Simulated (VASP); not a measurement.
All values below come from r2SCAN meta-GGA, VASP's PBE PAW potentials (set 64) (plane waves; VASP).

A VASP calculation is set up with these files.

### KPOINTS
```
Regular mesh
0
gamma
  9 9 3
```

File POSCAR:
```
C
1
    1.2307166190    -2.1316632198    -0.0000000000
    1.2307166190     2.1316632198     0.0000000000
    0.0000000000     0.0000000000     7.1929605618
C
4
Direct
  0.0000000000   0.0000000000   0.2500000000
  0.0000000000   0.0000000000   0.7500000000
  0.3333330000   0.6666670000   0.2500000000
  0.6666670000   0.3333330000   0.7500000000
```

### INCAR
```
ALGO  =  Normal
EDIFF  =  1E-6
EDIFFG  =  -0.02
ENCUT  =  520
IBRION  =  2
ISIF  =  3
ISMEAR  =  0
LASPH  =  .TRUE.
LCHARG  =  .FALSE.
LMIXTAU  =  .TRUE.
LREAL  =  .FALSE.
LWAVE  =  .FALSE.
METAGGA  =  R2SCAN
NELM  =  100
NSW  =  60
PREC  =  Accurate
SIGMA  =  0.05
SYSTEM  =  C
```

POTCAR, in this order: C (PBE.64 set). Program: vasp_std.

Energy and stress use the plane-wave basis of the starting cell.

**Question.** Estimate the energy per atom (σ→0), volume per atom, band gap (on the k-mesh).

**Answer.** 
```yaml
energy per atom (σ→0): -9.933 eV/atom
band gap (on the k-mesh): none (metal, semimetal or under 0.01 eV)
volume_per_atom: 9.08 Å³/atom
```

OSZICAR:
```
...
DAV:   1    -0.397322920475E+02   -0.98942E-04   -0.34254E-03   576   0.505E-01    0.345E-02
DAV:   2    -0.397322337515E+02    0.58296E-04   -0.74636E-05   636   0.709E-02    0.208E-02
DAV:   3    -0.397322072193E+02    0.26532E-04   -0.85675E-05   648   0.732E-02    0.404E-03
DAV:   4    -0.397322177576E+02   -0.10538E-04   -0.72540E-06   608   0.337E-02    0.357E-03
DAV:   5    -0.397322124759E+02    0.52818E-05   -0.57179E-06   596   0.300E-02    0.143E-03
DAV:   6    -0.397322207160E+02   -0.82401E-05   -0.21618E-06   568   0.176E-02    0.450E-04
DAV:   7    -0.397322205210E+02    0.19498E-06   -0.31906E-08   372   0.239E-03
  10 F= -.39732221E+02 E0= -.39731543E+02  d E =-.157244E-03
```

The compound is C in the graphite structure. This run relaxes it. Symmetry was kept, so distortions that lower it aren't found. The k-mesh is coarse (spacing up to 0.33 per Å, 2π included), so the numbers may not be converged in it. The start is the result of an earlier pass.
